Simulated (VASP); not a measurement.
Calculation: PBEsol GGA, VASP's PBE PAW potentials (set 64) (plane waves; VASP 6.6.1).

VASP ran on this input.

INCAR:
```
LMAXMIX = 4   ! l cut-off of mixed one-centre charges
LORBIT = 11   ! lm-projected
EDIFF = 1E-7
ISMEAR = -5   ! tetrahedra, Bloechl
ALGO = Normal   ! blocked Davidson
PREC = Accurate
LASPH = .TRUE.
ENCUT = 400
GGA = PS
LREAL = .FALSE.
LCHARG = .TRUE.
SYSTEM = TlCl
ISIF = 2   ! forces and stress, cell fixed
NEDOS = 601
NELM = 100   ! most electronic steps
LWAVE = .FALSE.
```

### POSCAR
```
TlCl
1
    3.7676659106     0.0000000000     0.0000000000
    0.0000000000     3.7676659106     0.0000000000
    0.0000000000     0.0000000000     3.7676659106
Tl Cl
1 1
Direct
  0.0000000000   0.0000000000   0.0000000000
  0.5000000000   0.5000000000   0.5000000000
```

### KPOINTS
```
Automatic mesh
0
gamma
8 8 8
0 0 0
```

POTCAR, in this order: Tl_d Cl (PBE.64 set). Program: vasp_std.

The run wrote:

OSZICAR:
```
       N       E                     dE             d eps       ncg     rms          rms(c)
DAV:   1     0.789843875127E+02    0.78984E+02   -0.87940E+03  1052   0.101E+03
DAV:   2    -0.373220564268E+01   -0.82717E+02   -0.80318E+02  1220   0.222E+02
DAV:   3    -0.675108517695E+01   -0.30189E+01   -0.30146E+01  1058   0.392E+01
DAV:   4    -0.677203486582E+01   -0.20950E-01   -0.20948E-01  1208   0.400E+00
DAV:   5    -0.677231892099E+01   -0.28406E-03   -0.28405E-03  1142   0.437E-01    0.355E+00
DAV:   6    -0.649200399036E+01    0.28031E+00   -0.58007E-01  1100   0.481E+00    0.217E+00
DAV:   7    -0.647228606277E+01    0.19718E-01   -0.10524E-01   998   0.184E+00    0.124E+00
DAV:   8    -0.647028900850E+01    0.19971E-02   -0.14948E-02  1100   0.996E-01    0.197E-01
DAV:   9    -0.647004135545E+01    0.24765E-03   -0.13247E-03  1102   0.233E-01    0.770E-02
DAV:  10    -0.647012622633E+01   -0.84871E-04   -0.21066E-04  1058   0.908E-02    0.236E-02
DAV:  11    -0.647012302986E+01    0.31965E-05   -0.99969E-06  1130   0.248E-02    0.109E-02
DAV:  12    -0.647012293907E+01    0.90785E-07   -0.19836E-06  1052   0.112E-02    0.274E-03
DAV:  13    -0.647012296784E+01   -0.28769E-07   -0.21408E-07   848   0.268E-03
   1 F= -.64701230E+01 E0= -.64701230E+01  d E =0.000000E+00
```

### OUTCAR
```
------------------------ aborting loop because EDIFF is reached ----------------------------------------
  FORCE on cell =-STRESS in cart. coord.  units (eV):
  Direction    XX          YY          ZZ          XY          YZ          ZX
  --------------------------------------------------------------------------------------
  Total       -0.0125170     -0.0125170     -0.0125170      0.0000000      0.0000000     -0.0000000
  in kB       -0.3749670     -0.3749670     -0.3749670      0.0000000      0.0000000     -0.0000000
  external PRESSURE =      -0.3749670 kB  Pullay stress =       0.0000000 kB
  volume of cell :       53.48
      direct lattice vectors                 reciprocal lattice vectors
     3.767665911  0.000000000  0.000000000     0.265416314  0.000000000  0.000000000
     0.000000000  3.767665911  0.000000000     0.000000000  0.265416314  0.000000000
     0.000000000  0.000000000  3.767665911     0.000000000  0.000000000  0.265416314
  FREE ENERGIE OF THE ION-ELECTRON SYSTEM (eV)
  ---------------------------------------------------
  free  energy   TOTEN  =        -6.4701229678 eV

  energy  without entropy=       -6.4701229678  energy(sigma->0) =       -6.47012297

 total charge

# of ion       s       p       d       tot
------------------------------------------
    1        1.301   0.136   9.667  11.104
    2        1.595   3.463   0.000   5.058
--------------------------------------------------
tot          2.896   3.599   9.667  16.162
```
(Selected blocks of OUTCAR.)

The compound is TlCl in the CsCl type structure. It was relaxed first, which changed the volume by -6 %.
